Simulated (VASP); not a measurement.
An input for the unnamed code (written as the equivalent of a VASP run, and not itself run):

Unnamed-code input:
```yaml
crystal:
  lattice:
    - [-0.0464730, 2.3236477, 2.3236477]
    - [2.2771747, 0.0000000, 2.2771747]
    - [2.3236477, 2.3236477, -0.0464730]
  atoms:
    - { symbol: Hf, position: [0.0000000, 0.0000000, 0.0000000] }
    - { symbol: C, position: [0.5000000, 0.5000000, 0.5000000] }
kpoints:
  mp_grid: { grid: [12, 12, 12] }
hamiltonian:
  xc: pbe
  pseudopotentials: { kind: paw }
scf:
  occupations: { method: methfessel_paxton, width: 0.1 }
  max_iter: 100
output: { forces: true, stress: true, eigenvalues: true }
```

Problem. Translate this input to VASP (INCAR, KPOINTS, POSCAR, choice of POTCAR).

Solution. Several could match; the one computed here: 
File POSCAR:
```
HfC
1.0
 -0.0464729530   2.3236476523   2.3236476523
  2.2771746992   0.0000000000   2.2771746992
  2.3236476523   2.3236476523  -0.0464729530
Hf C
1 1
Direct
  0.0000000000   0.0000000000   0.0000000000
  0.5000000000   0.5000000000   0.5000000000
```

**INCAR**
```
# general
SYSTEM   =  HfC
PREC     =  Accurate
ENCUT    =  600
LREAL    =  F
LASPH    =  T   # aspherical one-centre terms

# electronic loop
EDIFF    =  1E-7   # SCF stop (eV)
NELM     =  100   # most electronic steps
ALGO     =  Normal
LMAXMIX  =  6   # l cut-off of mixed one-centre charges

# smearing
ISMEAR   =  1   # Methfessel-Paxton
SIGMA    =  0.1   # width (eV)

# functional
GGA      =  PE

# ions
ISIF     =  2   # forces and stress, cell fixed

# output
LWAVE    =  F
LCHARG   =  F
```

### KPOINTS
```
K-points
0
Gamma
 12 12 12
0 0 0
```

POTCAR, in this order: Hf_pv C (PBE.64 set). Program: vasp_std.

The two are equivalent in intent, not identical: each code has its own PAW files, so the cut-off isn't converted (ENCUT is set for VASP's; basis.ecutwfc is left out, and the unnamed code then takes the one that its files recommend); the unnamed code stops its SCF on the density residual and VASP on the energy change (EDIFF).

The compound is HfC in the rock salt structure. This cell was strained or had an atom moved on purpose.
